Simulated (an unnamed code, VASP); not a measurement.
# SiC (wurtzite SiC, size series) in two plane-wave programs, part 2 of 2

Wanted: the spread between two codes on one cell, functional and k mesh. Of the first pair: The structure shown is the start of the unnamed-code relaxation below; VASP solves that cell, so the two are compared at the walk's first step.

VASP 6.6.1 and the unnamed code.

So far. Step 3 (VASP: single point, PBE, start cell, pair 1): The run ends at a pressure of 9.35 GPa, with forces up to 11 eV/Å.

### Step 4. Side by side

Known differences besides the potentials themselves: the unnamed code takes its cutoff from its data sets, VASP runs at 520 eV. Total energies have different zeros and are not compared.

Forces on 8 of the 200 atoms, those with the largest forces and the largest differences (eV/Å; atoms numbered as in POSCAR):

| atom | unnamed code x, y, z | VASP x, y, z |
| --- | --- | --- |
| Si11 | -2.476, -8.179, -1.503 | -2.466, -8.147, -1.480 |
| Si48 | 0.420, 9.714, -2.668 | 0.418, 9.670, -2.644 |
| Si59 | -0.781, -1.007, 9.286 | -0.773, -1.009, 9.246 |
| Si64 | -0.643, 11.175, -2.483 | -0.644, 11.115, -2.453 |
| C109 | 2.225, 7.857, 3.307 | 2.232, 7.837, 3.300 |
| C158 | 1.314, 0.729, -8.827 | 1.307, 0.735, -8.797 |
| C164 | -2.370, -4.981, 3.342 | -2.360, -4.945, 3.314 |
| C182 | 0.030, -8.726, 1.173 | 0.026, -8.697, 1.166 |

The forces differ by 9.8 meV/Å r.m.s., which is 0.4 % of the r.m.s. force of 2.451 eV/Å (both taken over all components).

### Step 5. The unnamed code: relaxation, PBE

This run makes the geometry at which the two programs are then compared.

The structure compared here is the end of the unnamed-code relaxation.

This is the run of step 2 again, met here at its other cell.

### Step 6. VASP: single point, PBE, relaxed atoms in a fixed cell, pair 2

The same cell, functional, mesh and smearing now go to VASP, with its own data sets.

File INCAR:

```
SYSTEM = SiC
PREC = Accurate
ENCUT = 520
EDIFF = 1E-06
NELM = 120
ISMEAR = -1
SIGMA = 0.025
LREAL = Auto
ALGO = Normal
GGA = PE
NBANDS = 540
LORBIT = 11
LWAVE = .FALSE.
LCHARG = .FALSE.
ISIF = 2
LASPH = .TRUE.
GGA_COMPAT = .FALSE.
EFERMI = MIDGAP
```

File POSCAR:

```
SiC
1.0
   15.3800000000      0.0000000000      0.0000000000
   -7.6900000000     13.3194710000      0.0000000000
    0.0000000000      0.0000000000     10.0960000000
Si C
100 100
Direct
    0.9996200000      0.9999000000      0.0008200000
    0.0662700000      0.1332400000      0.2508200000
[... 11 atom lines left out ...]
    0.0662700000      0.7332400000      0.2508300000
    0.9996000000      0.5999000000      0.5008300000
    0.0662700000      0.7332300000      0.7508300000
[... 2 atom lines left out ...]
    0.9996100000      0.7999100000      0.5008200000
[... 46 atom lines left out ...]
    0.6662800000      0.3332400000      0.2508200000
[... 1 atom line left out ...]
    0.6662800000      0.3332200000      0.7508200000
[... 1 atom line left out ...]
    0.6662700000      0.5332300000      0.2508200000
    0.5996100000      0.3999000000      0.5008200000
    0.6662800000      0.5332300000      0.7508100000
[... 1 atom line left out ...]
    0.6662700000      0.7332300000      0.2508100000
    0.5996100000      0.5999000000      0.5008200000
    0.6662800000      0.7332300000      0.7508200000
[... 13 atom lines left out ...]
    0.8662700000      0.5332400000      0.2508200000
    0.7996100000      0.3999000000      0.5008200000
    0.8662800000      0.5332300000      0.7508200000
[... 1 atom line left out ...]
    0.8662700000      0.7332300000      0.2508200000
    0.7996100000      0.5999000000      0.5008200000
    0.8662800000      0.7332300000      0.7508100000
[... 2 atom lines left out ...]
    0.7996100000      0.7999100000      0.5008200000
[... 11 atom lines left out ...]
    0.0662800000      0.5332300000      0.5626700000
[... 2 atom lines left out ...]
    0.9996100000      0.5999100000      0.3126700000
    0.0662700000      0.7332300000      0.5626700000
    0.9996100000      0.5999000000      0.8126700000
[... 1 atom line left out ...]
    0.9996000000      0.7999000000      0.3126700000
    0.0662800000      0.9332400000      0.5626700000
    0.9996100000      0.7999000000      0.8126700000
[... 46 atom lines left out ...]
    0.6662800000      0.3332300000      0.5626700000
[... 1 atom line left out ...]
    0.6662800000      0.5332400000      0.0626700000
    0.5996100000      0.3999000000      0.3126700000
    0.6662700000      0.5332300000      0.5626700000
    0.5996100000      0.3999000000      0.8126700000
[... 1 atom line left out ...]
    0.5996100000      0.5999000000      0.3126700000
    0.6662800000      0.7332300000      0.5626700000
    0.5996200000      0.5999000000      0.8126700000
[... 12 atom lines left out ...]
    0.8662800000      0.5332400000      0.0626600000
    0.7996100000      0.3999000000      0.3126600000
    0.8662700000      0.5332300000      0.5626700000
    0.7996100000      0.3998900000      0.8126700000
    0.8662800000      0.7332400000      0.0626700000
    0.7996000000      0.5999000000      0.3126700000
    0.8662800000      0.7332400000      0.5626700000
    0.7996100000      0.5999000000      0.8126600000
[... 1 atom line left out ...]
    0.7996100000      0.7999000000      0.3126700000
    0.8662800000      0.9332400000      0.5626700000
    0.7996200000      0.7999000000      0.8126700000
```

File KPOINTS:

```
Automatic mesh
0
Gamma
1 1 1
0 0 0
```

The projector-augmented-wave data sets are Si and C (PBE family, release 64).

Run with:

```
> export OMP_NUM_THREADS=4
> mpirun -np 1 vasp_gam
```

The log of the run:

```text
[... set-up lines as in an earlier step ...]
 entering main loop
       N       E                     dE             d eps       ncg     rms          rms(c)
DAV:   1     0.477321693030E+04    0.47732E+04   -0.41799E+05  1080   0.142E+03
DAV:   2    -0.116123215552E+04   -0.59344E+04   -0.55905E+04  1388   0.285E+02
DAV:   3    -0.167707528075E+04   -0.51584E+03   -0.51031E+03  1320   0.810E+01
DAV:   4    -0.169071053143E+04   -0.13635E+02   -0.13569E+02  1304   0.144E+01
[...]
DAV:  14    -0.150373518887E+04   -0.59632E-05   -0.41873E-06  1048   0.268E-03    0.566E-03
DAV:  15    -0.150373519323E+04   -0.43608E-05   -0.19488E-06   784   0.190E-03    0.326E-03
DAV:  16    -0.150373519407E+04   -0.84293E-06   -0.27595E-07   616   0.696E-04
   1 F= -.15037352E+04 E0= -.15037352E+04  d E =0.000000E+00
```

From OUTCAR (step 6):

```text
  FREE ENERGIE OF THE ION-ELECTRON SYSTEM (eV)
  ---------------------------------------------------
  free  energy   TOTEN  =     -1503.7351940733 eV

  energy  without entropy=    -1503.7351940733  energy(sigma->0) =    -1503.73519407
```

The run ends at a pressure of 3.49 GPa, with forces up to 0.0064 eV/Å.

### Step 7. Comparison

Compared:

| quantity | unnamed code | VASP | difference |
| --- | --- | --- | --- |
| gap on the k mesh (eV) | 2.907 | 2.903 | +0.004 |

The largest component of a force difference here is 5 meV/Å. A gap on the mesh is an upper bound, since the band edges may lie between its points.

### Step 8. What came out

```yaml
r_m_s_force_difference_single_point_pbe_start_cell_pair_1: 0.40 % of the r.m.s. force
difference_in_gap_on_the_k_mesh_single_point_pbe_relaxed_atoms_in_a_fixed_cell_pair_2: 0.0040 eV
```

In words: The r.m.s. force difference is 0.40 % of the r.m.s. force (single point, PBE, start cell, pair 1), within the 3 % picked in this series as the mark of a large difference. Such differences can come from data sets, numerical settings and the points named under the comparisons, not from the functional's error against experiment.

[Lines on the potential files, build, host, timing and source positions are cut from VASP's logs without a mark.]

[Logs are printed without paths, hosts, clocks, repeated set-up lines and the standing remarks that a program may print on its own settings, such as how far it seeks lower states.]

[Hosts, paths, dates, database ids (printed as entryN), source tags and the programs' standing remarks are cut or masked in the printed files.]

[VASP runs that did not converge can be left out without a line of their own.]
